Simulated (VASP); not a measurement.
Computed with RPBE GGA, VASP's PBE PAW potentials (set 64) (plane waves; VASP 6.6.1).

A VASP calculation is set up with these files.

**KPOINTS**
```
Automatic mesh
0
gamma
  7 7 7
```

INCAR:
```
ENCUT = 520
ISIF = 3   # ions, shape and volume
NSW = 60
SYSTEM = HgSe
NELM = 100
LWAVE = .FALSE.
EDIFFG = -0.01
LASPH = .TRUE.
IBRION = 2
ALGO = Normal   # blocked Davidson
ISMEAR = 0
LMAXMIX = 6   # l cut-off of mixed one-centre charges
SIGMA = 0.05   # width (eV)
GGA = RP
EDIFF = 1E-6
LREAL = .FALSE.   # projection in real space or not
LCHARG = .FALSE.
PREC = Accurate
```

POSCAR:
```
HgSe
1.0
  0.0000000000   3.0400000000   3.0400000000
  3.0400000000   0.0000000000   3.0400000000
  3.0400000000   3.0400000000   0.0000000000
Hg Se
1 1
Direct
  0.0000000000   0.0000000000   0.0000000000
  0.2500000000   0.2500000000   0.2500000000
```

POTCAR, in this order: Hg Se (PBE.64 set). Program: vasp_std.

Energy and stress use the plane-wave basis of the starting cell. Unless said otherwise, spin-orbit coupling is left out, though it shifts the bands of the heavy elements here.

Question: Predict the energy per atom (σ→0), volume per atom, band gap (on the k-mesh).

Answer: 
- energy per atom (σ→0): -1.703 eV/atom
- band gap (on the k-mesh): none (metal, semimetal or under 0.01 eV)
- volume per atom: 32.18 Å³/atom

File OSZICAR:
```
...
DAV:   3    -0.340774288691E+01    0.19770E-01   -0.65237E-02   520   0.249E+00    0.101E+00
DAV:   4    -0.340638816322E+01    0.13547E-02   -0.46596E-03   535   0.692E-01    0.116E-01
DAV:   5    -0.340625893259E+01    0.12923E-03   -0.13073E-03   545   0.511E-01    0.130E-01
DAV:   6    -0.340629026351E+01   -0.31331E-04   -0.18542E-04   580   0.173E-01    0.203E-02
DAV:   7    -0.340629533811E+01   -0.50746E-05   -0.48356E-06   595   0.266E-02    0.142E-02
DAV:   8    -0.340630117764E+01   -0.58395E-05   -0.93938E-06   540   0.239E-02    0.237E-03
DAV:   9    -0.340630126868E+01   -0.91042E-07   -0.10615E-07   415   0.290E-03
   3 F= -.34063013E+01 E0= -.34061888E+01  d E =-.156021E+00
```

The compound is HgSe in the zinc blende structure. This run relaxes it. Symmetry was kept, so distortions that lower it aren't found.
